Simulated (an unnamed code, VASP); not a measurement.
# Al3GaN4 in two plane-wave programs

Aim: how closely do two programs agree when they are given the same cell, functional and k mesh? The cell is generated by rule, not measured, and may not be a known phase. The cell is taken from a series of runs on this material, whose earlier steps may have relaxed, scaled, displaced or heated it; both programs get it as it stands.

Calculated with the unnamed code; plane waves, with VASP 6.6.1 beside it; PBE.

The structure was built from a prototype and need not be the compound's stable phase.

## (1) The starting structure

Symmetry: P3m1, No. 156, trigonal system. Conventional cell: a = 3.151 Å, b = 3.151 Å, c = 10.162 Å, α = 90.00°, β = 90.00°, γ = 120.00°. Nearest to Al lie 4 N at 1.91 Å. Nearest to Ga lie 4 N at 1.94 to 1.99 Å. N has 4 Al at 1.91 Å nearest. N has 4 Al at 1.91 Å nearest. Farther neighbours and most contacts between anions are not listed.

As a file:

```cif
data_structure
_symmetry_space_group_name_H-M 'P 1'
_symmetry_Int_Tables_number 1
_cell_length_a 3.1512
_cell_length_b 3.1512
_cell_length_c 10.1624
_cell_angle_alpha 90.000
_cell_angle_beta 90.000
_cell_angle_gamma 120.000
_cell_volume 87.39
loop_
_atom_site_label
_atom_site_type_symbol
_atom_site_fract_x
_atom_site_fract_y
_atom_site_fract_z
_atom_site_occupancy
Al1 Al 0.33333 0.66667 0.00222 1
Al2 Al 0.66667 0.33333 0.24868 1
Al3 Al 0.33333 0.66667 0.49475 1
Ga4 Ga 0.66667 0.33333 0.74944 1
N5 N 0.33333 0.66667 0.19039 1
N6 N 0.66667 0.33333 0.43672 1
N7 N 0.33333 0.66667 0.68284 1
N8 N 0.66667 0.33333 0.94496 1
```

## (2) VASP: relaxation of cell and atoms, PBE, pair 1

The relaxed volume is the usual yardstick between codes: in a stiff, nearly cubic crystal its relative difference is about their pressure difference at one cell divided by the bulk modulus.

Lines of VASP's logs that name or quote its potential files are left out.

Contents of INCAR:

```
SYSTEM = Al3GaN4
PREC = Accurate
ENCUT = 600
EDIFF = 1E-07
NELM = 120
ISMEAR = 0
SIGMA = 0.01
LREAL = .FALSE.
ALGO = Normal
GGA = PE
NBANDS = 29
LORBIT = 11
LWAVE = .FALSE.
LCHARG = .FALSE.
ISIF = 3
IBRION = 2
NSW = 80
EDIFFG = -0.005
LASPH = .TRUE.
GGA_COMPAT = .FALSE.
NELMIN = 4
EFERMI = MIDGAP
KPAR = 2
```

Contents of POSCAR:

```
Al3GaN4
1.0
    3.1511620000      0.0000000000      0.0000000000
   -1.5755810000      2.7289860000      0.0000000000
    0.0000000000      0.0000000000     10.1623660000
Al Ga N
3 1 4
Direct
    0.3333333333      0.6666666667      0.0022227107
    0.6666666667      0.3333333333      0.2486776209
    0.3333333333      0.6666666667      0.4947496479
    0.6666666667      0.3333333333      0.7494368929
    0.3333333333      0.6666666667      0.1903921784
    0.6666666667      0.3333333333      0.4367239873
    0.3333333333      0.6666666667      0.6828377368
    0.6666666667      0.3333333333      0.9449594711
```

Contents of KPOINTS:

```
Automatic mesh
0
Gamma
9 9 2
0 0 0
```

Potentials, in the order of the species: Al, Ga_d and N (PBE family, release 64).

The run is started by

```sh
> mpirun -np 2 vasp_std
```

Numbers of over 12 decimals in the logs are rounded to 6 here.

What it wrote:

```text
[banner, memory and clock lines left out]
running    2 mpi-ranks, on    1 nodes
 distrk:  each k-point on    1 cores,    2 groups
 distr:  one band on    1 cores,    1 groups

 POSCAR found type information on POSCAR AlGaN
 POSCAR found :  3 types and       8 ions
 LDA part: xc-table for (Slater+PW92), standard interpolation
 POSCAR, INCAR and KPOINTS ok, starting setup
 FFT: planning ... GRIDC
 FFT: planning ... GRID_SOFT
 FFT: planning ... GRID
 WAVECAR not read
 entering main loop
       N       E                     dE             d eps       ncg     rms          rms(c)
DAV:   1     0.385478692718E+03    0.38548E+03   -0.21184E+04  1465   0.199E+03
DAV:   2    -0.977099773644E+01   -0.39525E+03   -0.37218E+03  1632   0.522E+02
DAV:   3    -0.632453008595E+02   -0.53474E+02   -0.52661E+02  1564   0.153E+02
DAV:   4    -0.658204491524E+02   -0.25751E+01   -0.25643E+01  1920   0.367E+01
DAV:   5    -0.658659016384E+02   -0.45452E-01   -0.45399E-01  1709   0.470E+00    0.166E+01
DAV:   6    -0.566630782703E+02    0.92028E+01   -0.33373E+01  2020   0.509E+01    0.536E+00
DAV:   7    -0.568189189011E+02   -0.15584E+00   -0.26258E+00  1647   0.112E+01    0.403E+00
DAV:   8    -0.568070392757E+02    0.11880E-01   -0.35036E-01  1952   0.671E+00    0.845E-01
DAV:   9    -0.567864496837E+02    0.20590E-01   -0.99842E-02  2155   0.447E+00    0.429E-01
DAV:  10    -0.567867526674E+02   -0.30298E-03   -0.97353E-03  1696   0.694E-01    0.216E-01
DAV:  11    -0.567873058686E+02   -0.55320E-03   -0.86509E-04  1691   0.255E-01    0.937E-02
DAV:  12    -0.567873300341E+02   -0.24166E-04   -0.31297E-04  1982   0.148E-01    0.232E-02
DAV:  13    -0.567873409047E+02   -0.10871E-04   -0.45094E-05  1750   0.463E-02    0.170E-02
DAV:  14    -0.567873404316E+02    0.47311E-06   -0.42811E-06  1899   0.179E-02    0.112E-02
DAV:  15    -0.567873398536E+02    0.57806E-06   -0.25257E-06  1971   0.120E-02    0.654E-03
DAV:  16    -0.567873397254E+02    0.12821E-06   -0.56656E-07  1608   0.537E-03    0.405E-03
DAV:  17    -0.567873396328E+02    0.92547E-07   -0.81404E-08  1008   0.292E-03
   1 F= -.56787340E+02 E0= -.56787340E+02  d E =-.567873E+02
[...]
2 F= -.56787385E+02 E0= -.56787385E+02  d E =-.454010E-04
[...]
3 F= -.56787494E+02 E0= -.56787494E+02  d E =-.154602E-03
[...]
4 F= -.56787494E+02 E0= -.56787494E+02  d E =-.154381E-03
 curvature:  -0.26 expect dE=-0.272E-05 dE for cont linesearch -0.586E-06
 ZBRENT: accuracy reached
 trial: gam= 0.00000 g(F)=  0.693E-05 g(S)=  0.374E-05 ort =-0.361E-04 (trialstep = 0.912E+00)
 search vector abs. value=  0.107E-04
 bond charge predicted
       N       E                     dE             d eps       ncg     rms          rms(c)
DAV:   1    -0.567875077502E+02   -0.13753E-04   -0.83971E-04  1621   0.315E-01    0.213E-02
DAV:   2    -0.567874994795E+02    0.82708E-05   -0.42199E-05  2208   0.111E-01    0.885E-03
DAV:   3    -0.567874974653E+02    0.20141E-05   -0.46859E-06  2145   0.442E-02    0.294E-03
DAV:   4    -0.567874971926E+02    0.27268E-06   -0.18578E-06  2178   0.116E-02    0.152E-03
DAV:   5    -0.567874971348E+02    0.57840E-07   -0.15293E-07  1154   0.264E-03
   5 F= -.56787497E+02 E0= -.56787497E+02  d E =-.312118E-05
 trial-energy change:   -0.000003  1 .order   -0.000003   -0.000010    0.000003
 step:   0.7122(harm=  0.7122)  dis= 0.00021  next Energy=   -56.787498 (dE=-0.380E-05)
 reached required accuracy - stopping structural energy minimisation
```

OUTCAR, selected parts (step 2):

```text
ion  position               nearest neighbor table
   1  0.333  0.667  0.002-   8 1.91   8 1.91   8 1.91   5 1.91   2 3.10   2 3.10   2 3.10
   2  0.667  0.333  0.249-   6 1.91   5 1.91   5 1.91   5 1.91   3 3.09   3 3.09   3 3.09   1 3.10
                             1 3.10   1 3.10
   3  0.333  0.667  0.495-   7 1.91   6 1.91   6 1.91   6 1.91   2 3.09   2 3.09   2 3.09
   4  0.667  0.333  0.749-   7 1.94   7 1.94   7 1.94   8 1.99
   5  0.333  0.667  0.190-   1 1.91   2 1.91   2 1.91   2 1.91
   6  0.667  0.333  0.437-   2 1.91   3 1.91   3 1.91   3 1.91
   7  0.333  0.667  0.683-   3 1.91   4 1.94   4 1.94   4 1.94
   8  0.667  0.333  0.945-   1 1.91   1 1.91   1 1.91   4 1.99

  LATTYP: Found a hexagonal cell.
 ALAT       =     3.1511620000
 C/A-ratio  =     3.2249582852

 Subroutine GETGRP returns: Found  6 space group operations
 (whereof  6 operations were pure point group operations)

The static configuration has the point symmetry C_3v.

 Found     24 irreducible k-points:

   k-points           NKPTS =     24   k-points in BZ     NKDIM =     24   number of bands    NBANDS=     29

   dimension x,y,z NGX =    28 NGY =   28 NGZ =   84
   dimension x,y,z NGXF=    56 NGYF=   56 NGZF=  168

   ENCUT  =  600.0 eV  44.10 Ry    6.64 a.u.   6.29  6.29 20.30*2*pi/ulx,y,z

   NELECT =      42.0000    total number of electrons

 k-points in reciprocal lattice and weights: Automatic mesh
   0.00000000  0.00000000  0.00000000       0.006
   0.11111111 -0.00000000  0.00000000       0.037
   0.22222222 -0.00000000  0.00000000       0.037
   0.33333333 -0.00000000  0.00000000       0.037
   0.44444444 -0.00000000  0.00000000       0.037
   0.11111111  0.11111111  0.00000000       0.037
   0.22222222  0.11111111  0.00000000       0.074
   0.33333333  0.11111111  0.00000000       0.074
   0.44444444  0.11111111  0.00000000       0.037
[...]
0.33333333  0.22222222  0.50000000       0.074
   0.33333333  0.33333333  0.50000000       0.012

 average (electrostatic) potential at core
       1 -72.3813       2 -72.3525       3 -72.3000       4 -62.6394       5 -60.5646
       6 -60.4852       7 -60.9490       8 -60.7877

 E-fermi :   7.4673

 k-point     1 :       0.0000    0.0000    0.0000
  band No.  band energies     occupation
    ...
     17       5.2097      2.00000
     18       5.2097      2.00000
     19       5.6998      2.00000
     20       5.8744      2.00000
     21       5.8744      2.00000
     22       9.0603      0.00000
     23      11.1233      0.00000
     24      11.6485      0.00000
     25      11.9189      0.00000
     26      15.0010      0.00000
    ...

 k-point     2 :       0.1111   -0.0000    0.0000
  band No.  band energies     occupation
    ...
     17       4.9166      2.00000
     18       5.1020      2.00000
     19       5.1129      2.00000
     20       5.6365      2.00000
     21       5.7403      2.00000
     22       9.7833      0.00000
     23      11.6498      0.00000
     24      12.0353      0.00000
     25      12.4398      0.00000
     26      14.6324      0.00000
    ...

 k-point     3 :       0.2222   -0.0000    0.0000
  band No.  band energies     occupation
    ...
     17       4.1822      2.00000
     18       4.6354      2.00000
     19       4.8213      2.00000
     20       5.3422      2.00000
     21       5.4501      2.00000
     22      10.8749      0.00000
     23      11.9662      0.00000
     24      12.1037      0.00000
     25      12.9068      0.00000
     26      13.9045      0.00000
    ...

  Total       -0.0197253     -0.0197253     -0.0156434      0.0000000      0.0000000      0.0000000
  in kB       -0.3621756     -0.3621755     -0.2872274      0.0000000      0.0000000      0.0000000
  external PRESSURE =      -0.3371928 kB  Pullay stress =       0.0000000 kB

  energy-cutoff  :      600.00
  volume of cell :       87.26
      direct lattice vectors                 reciprocal lattice vectors
     3.149440814 -0.000000000 -0.000000000     0.317516683  0.183318365  0.000000000
    -1.574720407  2.727495410 -0.000000000     0.000000000  0.366636731  0.000000000
    -0.000000000 -0.000000000 10.158237964     0.000000000  0.000000000  0.098442270

 POSITION                                       TOTAL-FORCE (eV/Angst)
 -----------------------------------------------------------------------------------
     -0.00000      1.81833      0.02289        -0.000000     -0.000000      0.002003
      1.57472      0.90917      2.52615        -0.000000      0.000000      0.002094
     -0.00000      1.81833      5.02568         0.000000     -0.000000     -0.001999
      1.57472      0.90917      7.61273         0.000000     -0.000000     -0.002356
     -0.00000      1.81833      1.93400        -0.000000     -0.000000      0.002044
      1.57472      0.90917      4.43635         0.000000      0.000000     -0.003782
     -0.00000      1.81833      6.93572         0.000000     -0.000000     -0.001279
      1.57472      0.90917      9.59987        -0.000000     -0.000000      0.003275
 -----------------------------------------------------------------------------------
    total drift:                                0.000000      0.000007      0.000140

  FREE ENERGIE OF THE ION-ELECTRON SYSTEM (eV)
  ---------------------------------------------------
  free  energy   TOTEN  =       -56.7874971348 eV

  energy  without entropy=      -56.7874971348  energy(sigma->0) =      -56.78749713

 reached required accuracy - stopping structural energy minimisation

 total charge
# of ion       s       p       d       tot
------------------------------------------
    1        0.366   0.428   0.000   0.794
    2        0.364   0.426   0.000   0.790
    3        0.365   0.424   0.000   0.789
    4        0.786   0.899  10.183  11.867
    5        1.219   2.609   0.000   3.828
    6        1.218   2.610   0.000   3.828
    7        1.221   2.548   0.000   3.770
    8        1.219   2.578   0.000   3.797
--------------------------------------------------
tot          6.758  12.523  10.183  29.463

[... 3 further parts left out ...]
```

The run keeps the 6 symmetry operations of its start, so it cannot find a distortion of lower symmetry.

## (3) the unnamed code: relaxation of cell and atoms, PBE, pair 1

The unnamed code runs on its default PAW (the set named soft_2) files.

The same cell, functional and mesh now go to the unnamed code, which takes its cutoff from its data sets.

Contents of input.yaml:

```yaml
crystal:
  lattice:
    - [3.1511618332, 0.0, 0.0]
    - [-1.5755809166, 2.728986199, 0.0]
    - [0.0, 0.0, 10.1623658676]
  atoms:
    - { symbol: Al, position: [0.3333333333, 0.6666666667, 0.0022226943] }
    - { symbol: Al, position: [0.6666666667, 0.3333333333, 0.2486775767] }
    - { symbol: Al, position: [0.3333333333, 0.6666666667, 0.4947496087] }
    - { symbol: Ga, position: [0.6666666667, 0.3333333333, 0.7494368565] }
    - { symbol: "N", position: [0.3333333333, 0.6666666667, 0.1903921403] }
    - { symbol: "N", position: [0.6666666667, 0.3333333333, 0.4367239582] }
    - { symbol: "N", position: [0.3333333333, 0.6666666667, 0.6828377148] }
    - { symbol: "N", position: [0.6666666667, 0.3333333333, 0.9449594505] }
kpoints:
  mp_grid: { grid: [9, 9, 2] }
hamiltonian:
  xc: pbe
scf:
  occupations: { method: fixed }
output:
  forces: true
  stress: true
  eigenvalues: true
relax:
  adjacent_minimum: "off"
  f_tol: 0.001
  max_steps: 60
  cell: { stress_tol: 0.01 }
```

The run is started by

```sh
> dft run input.yaml --threads 8 --pin off --max-ram 14336MiB --backend cpu --events-out ev --progress --plain --runs-dir out
```

What it wrote:

```text
Engine: dft, x86_64-unknown-linux-gnu
Pseudopotentials: kind: paw
Pseudopotential: Al, paw, valence charge 3, recommended cutoff 420 eV (normal), Al.paw
Pseudopotential: Ga, paw, valence charge 13, recommended cutoff 420 eV (normal), Ga.paw
Pseudopotential: N, paw, valence charge 5, recommended cutoff 420 eV (normal), N.paw
Functional definition: PBE
  parameter kappa = 0.804
  parameter beta = 0.066725
  exchange = pbe_x(kappa = kappa, mu = beta*pi^2/3)
  correlation = pbe_c(beta = beta)
Crystal: 8 atoms, lattice volume = 87.391 Å³
Basis set: ecut = 420 eV, 1677 PW (Γ), exchange–correlation on 48×48×144 points (8 copies of the dense FFT grid, shifted against one another)
Bands: 29, of which v1, the nominal top of the filled ones, is band 21 counted from 1 (20 counted from 0)
Symmetry: 6 space group operations
Space group: P3m1 (ITA 156), of the structure as read, at distance tolerance 4.4e-5 Å
k-points: 24 of 162 (time reversal used)
Non-local potential: Al, projectors of the file, l = 0: 2, l = 1: 2, l = 2: 1
Non-local potential: Ga, projectors of the file, l = 0: 2, l = 1: 2, l = 2: 3, l = 3: 1
Non-local potential: N, projectors of the file, l = 0: 2, l = 1: 2, l = 2: 1
PAW form: soft (Blöchl's): semilocal exchange-correlation on the pseudo side does not see the compensation charge
PAW one-centre angular grid: Al, 110 points (default); XC on 64 Gauss nodes
PAW one-centre angular grid: Ga, 590 points (default); XC on 64 Gauss nodes
PAW one-centre angular grid: N, 110 points (default); XC on 64 Gauss nodes
Initial density: superposition of atomic densities (neutral atoms: chi_scale 0, normalization atom), corrected by the library's trained network
Initial wavefunctions: pseudopotential atomic-orbital guess
Functional: x = pbe(κ = 0.804, μ = 0.219515), c = pbe(β = 0.066725)
SCF iter   1: F=—  HF=-6940.630554 eV  |F-HF|=—  |Δ(HF+E_count)|=         —  Δρ=1.44e-3  dr2=5.58e-3  ethr=1.77e-3  ⟨swp⟩=4.5  Hψ=2734  notcnv=0  defer=134
preconditioner: auto → Resta (q_TF=auto, 2.415 Å⁻¹)  ε∞=4.1  [insulator: Δε(μ)=3.225 eV  Ē_g=14.586 eV  n_scr=24 (ndim 8)  ℏωp=25.7 eV  f_vac=0.000  ε∞_Penn≈4.1]
SCF iter   2: F=—  HF=-6940.629999 eV  |F-HF|=—  |Δ(HF+E_count)|=   5.55e-4  Δρ=8.62e-4  dr2=1.03e-3  ethr=1.33e-5  ⟨swp⟩=2.3  Hψ=1410  notcnv=0  defer=144
SCF iter   3: F=—  HF=-6940.629925 eV  |F-HF|=—  |Δ(HF+E_count)|=   7.35e-5  Δρ=3.67e-4  dr2=2.42e-4  ethr=2.44e-6  ⟨swp⟩=2.5  Hψ=1040  notcnv=0  defer=144
SCF iter   4: F=—  HF=-6940.629893 eV  |F-HF|=—  |Δ(HF+E_count)|=   3.24e-5  Δρ=1.10e-4  dr2=1.09e-5  ethr=5.76e-7  ⟨swp⟩=2.0  Hψ=941  notcnv=0  defer=138
SCF iter   5: F=—  HF=-6940.629841 eV  |F-HF|=—  |Δ(HF+E_count)|=   5.18e-5  Δρ=4.57e-5  dr2=1.79e-6  ethr=2.60e-8  ⟨swp⟩=2.0  Hψ=1115  notcnv=0  defer=97
SCF iter   6: F=—  HF=-6940.629841 eV  |F-HF|=—  |Δ(HF+E_count)|=   4.92e-8  Δρ=1.51e-5  dr2=1.61e-7  ethr=4.26e-9  ⟨swp⟩=2.0  Hψ=1097  notcnv=0  defer=97
SCF iter   7: F=-6940.629841 eV  HF=-6940.629841 eV  |F-HF|=6.95e-9  |Δ(HF+E_count)|=   3.74e-8  Δρ=5.50e-6  dr2=2.14e-8  ethr=2.38e-10  ⟨swp⟩=11.0  Hψ=3718  notcnv=0
SCF 1 converged in 7 iterations: F = -6940.629841 eV  dr2 = 2.14e-8
  greatest PAW one-centre occupation: 0.995 electrons in one spin orbital (limit 2), on the Ga atom at site 3 (counted from 0), in its partial waves of l = 2
relax step   1: F+E_penalty+E_count = -6940.62984078 eV  Δ(F+E_penalty+E_count) = +0.000e0 eV  max|allowed force component| = 1.169e-3 eV/Å  Δτ_max = 0.0000 Å  P = +0.006 GPa  Ω = 87.391 Å³  (7 SCF iters, dr2 threshold 1.00e-7 eV, accepted)
[...]
relax step   2: F+E_penalty+E_count = -6940.62983658 eV  Δ(F+E_penalty+E_count) = +4.201e-6 eV  max|allowed force component| = 5.208e-4 eV/Å  Δτ_max = 0.0000 Å  P = +0.002 GPa  Ω = 87.392 Å³  energy of the carried Pulay correction = -4.300e-6 eV  (6 SCF iters, dr2 threshold 8.54e-11 eV, accepted)
[...]
relax step   3: F+E_penalty+E_count = -6940.62988796 eV  Δ(F+E_penalty+E_count) = -5.138e-5 eV  max|allowed force component| = 5.262e-4 eV/Å  Δτ_max = 0.0000 Å  P = +0.002 GPa  Ω = 87.392 Å³  stress off target by 4.39e-3 GPa  SCF on the basis re-selected at this cell (its energy is not comparable with the rows above)  (9 SCF iters)
basis re-selected at this cell: Δ(F+E_penalty+E_count) = -5.138e-5 eV, ΔP = +0.000 GPa vs the last step (what re-selecting the basis moved, of the pressure what is left beyond the Pulay correction that the steps carried, after the strain that the cell walked since its last selection, with what the two solves' SCF thresholds leave and, on support functions, any second-order correction that the steps lacked; it is no m [...]
SCF converged after 9 iterations
Free energy (F): -6940.629888 eV
Harris-Foulkes:  -6940.629888 eV  (|F-HF|=1.82e-12)
Internal energy: -6940.629888 eV  (E = F + TS)
E sigma→0 (E₀):  -6940.629888 eV
Fermi energy:    7.718797 eV
--- Per-component energies (eV) ---
  E_band       = 18.766186
  E_kinetic    = 721.866590
  E_local      = -3817.492356  (includes V_loc(G=0)·N_el)
  E_nonlocal   = 639.996396
  E_hartree    = 1718.938301
  E_xc         = -433.287841
  E_vxc        = -456.717712  (∫ρ·V_xc dr)
  E_paw        = -3905.369281  (= ΣΔE_a)
  E_vpaw       = -506.763691  (= ΣTr[D̂ρ^β])
  E_aug_tail   = 0.000341  (compensation charges beyond the density's cutoff)
  E_ewald      = -1865.282039
  E_smearing   = -0.000000  (= −TS)
  E_closure    = -0.000000  (closes the sum)
  Σ components = -6940.629888   (vs F -6940.629888, Δ=0.00e0)
--- Forces (eV/Å), atoms counted from 1 ---
  atom   1  Al     0.00000000    -0.00000000     0.00010696
  atom   2  Al    -0.00000000     0.00000000    -0.00000804
  atom   3  Al     0.00000000    -0.00000000     0.00052289
  atom   4  Ga    -0.00000000     0.00000000    -0.00034620
  atom   5  N     -0.00000000     0.00000000    -0.00022078
  atom   6  N     -0.00000000    -0.00000000    -0.00006756
  atom   7  N      0.00000000    -0.00000000    -0.00032501
  atom   8  N     -0.00000000     0.00000000     0.00031095
  max |Σ_I F_I| component: 2.68e-5 eV/Å
--- Stress (GPa, compression-positive) ---
        0.001526       0.000000      -0.000000
        0.000000       0.001526       0.000000
       -0.000000       0.000000       0.004394
  P = ⅓ Tr σ = 0.0025 GPa (0.025 kbar)
--- Band table (eV; the first three rows and the last of 24) ---
  k-point 0: bands = [... 17 lower, 7.0550, 7.5456, 7.7188, 7.7188, 10.8859, 12.9520, 13.4773, 13.7517, ... 4 higher]
  k-point 1: bands = [... 17 lower, 7.1182, 7.1182, 7.7099, 7.7099, 11.6165, 12.2505, 13.4594, 13.8665, ... 4 higher]
  k-point 2: bands = [... 17 lower, 6.9467, 6.9585, 7.4821, 7.5848, 11.6118, 13.4789, 13.8652, 14.2729, ... 4 higher]
  k-point 23: bands = [... 17 lower, 5.8440, 5.8922, 5.9564, 6.0354, 13.2977, 13.5381, 14.8256, 15.4796, ... 4 higher]
--- Relaxed structure (2 steps of the walk, 2 accepted, 1 SCFs on fresh bases) ---
  F+E_penalty+E_count = -6940.62988796 eV   max|allowed force component| = 5.262e-4 eV/Å   (the final SCF, on the basis selected at the relaxed cell)
  cell:  # Å, volume = 87.3924 Å³
    - [3.151187, 0.0, 0.0]
    - [-1.575593, 2.729008, 0]
    - [0, 0, 10.162368]
  atoms:
    - { symbol: Al, position: [0.333333, 0.666667, 0.00222115] }
    - { symbol: Al, position: [0.666667, 0.333333, 0.248677] }
    - { symbol: Al, position: [0.333333, 0.666667, 0.494752] }
    - { symbol: Ga, position: [0.666667, 0.333333, 0.749435] }
    - { symbol: N, position: [0.333333, 0.666667, 0.190391] }
    - { symbol: N, position: [0.666667, 0.333333, 0.436725] }
    - { symbol: N, position: [0.333333, 0.666667, 0.682839] }
    - { symbol: N, position: [0.666667, 0.333333, 0.944961] }
```

Run time: 2.2 s. Hardware: 8 threads of Intel Xeon Platinum 8488C (Sapphire Rapids), shared host; peak memory 0.54 GiB.

In the SCF lines HF is the Harris–Foulkes energy and dr2 the Hartree energy of the density residual, in eV; the loop may stop once dr2 is under the threshold and the program's other checks hold. Hψ counts applications of the Hamiltonian.

(Part 1 of 2 ends here.)

[Lines on the potential files, build, host, timing and source positions are cut from VASP's logs without a mark.]

[Logs are printed without paths, hosts, clocks, repeated set-up lines and the standing remarks that a program may print on its own settings, such as how far it seeks lower states.]

[Hosts, paths, dates, database ids (printed as entryN), source tags and the programs' standing remarks are cut or masked in the printed files.]

[VASP runs that did not converge can be left out without a line of their own.]
